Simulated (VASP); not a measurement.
VASP runs on TiTe (space group P6_3/mmc) share one base input (LDA (Ceperley-Alder, Perdew-Zunger), plane waves, VASP's LDA PAW potentials (set 64)) and change the settings named in each case.

**POSCAR**
```
TiTe
1
    3.9132680000     0.0000000000     0.0000000000
   -1.9566340000     3.3889890000     0.0000000000
    0.0000000000     0.0000000000     6.4122850000
Te Ti
2 2
Direct
  0.0000000000   0.0000000000   0.0000000000
  0.0000000000   0.0000000000   0.5000000000
  0.3333330000   0.6666670000   0.2500000000
  0.6666670000   0.3333330000   0.7500000000
```

### INCAR
```
SYSTEM = TiTe
PREC = Accurate; ENCUT = 300; LREAL = F
LASPH = T
EDIFF = 1E-6; NELM = 100; ALGO = Normal
LMAXMIX = 4
ISMEAR = -1; SIGMA = 0.1
ISIF = 2
LWAVE = F; LCHARG = F
```

KPOINTS:
```
Automatic mesh
0
Gamma
7 7 4
0 0 0
```

POTCAR, in this order: Te Ti_sv (LDA.64 set). Program: vasp_std.

| change | E(σ→0) (eV/atom) | pressure (GPa) | −TS (eV) |
|---|---|---|---|
| base run | -6.4507 | 0.41 | -0.1849 |
| GGA = PS, POTCAR Te Ti_sv (PBE.64 set) | -6.1708 | 2.95 | -0.1833 |
| GGA_COMPAT = .FALSE., LNONCOLLINEAR = .TRUE., LSORBIT = .TRUE., MAGMOM = 0.0 0.0 0.0 0.0 0.0 0.0 0.0 0.0 0.0 0.0 0.0 0.0, program vasp_ncl | -6.5007 | 0.46 | -0.1850 |
| KPOINTS 1×1×1 Γ-centred mesh | -3.5032 | 13.47 | -0.6470 |
 Energies of different potentials or functionals have different zeros.  Unless said otherwise, spin-orbit coupling is left out, though it shifts the bands of the heavy elements here. At 300 eV the pressure can carry a Pulay error.

Left out are runs that ran out of time, are held back, or changed the cell or the kind of run, fixed moments of cells without a moment, rows past the twelfth, gaps on odd meshes, pressures of charged cells and columns that move by less than the noise.

The structure comes from a measured TiTe entry of the Crystallography Open Database, whose conditions weren't checked. Te sits on the octahedral site (2a) and Ti on the trigonal-prismatic one (2c), the reverse of the NiAs type usual for TiTe, so the entry may have its sites swapped and the values here are not those of NiAs-type TiTe. The cell was not relaxed at this level, its lattice was scaled by up to 2.5 %. VASP warned that the highest band is occupied, so more bands are needed.
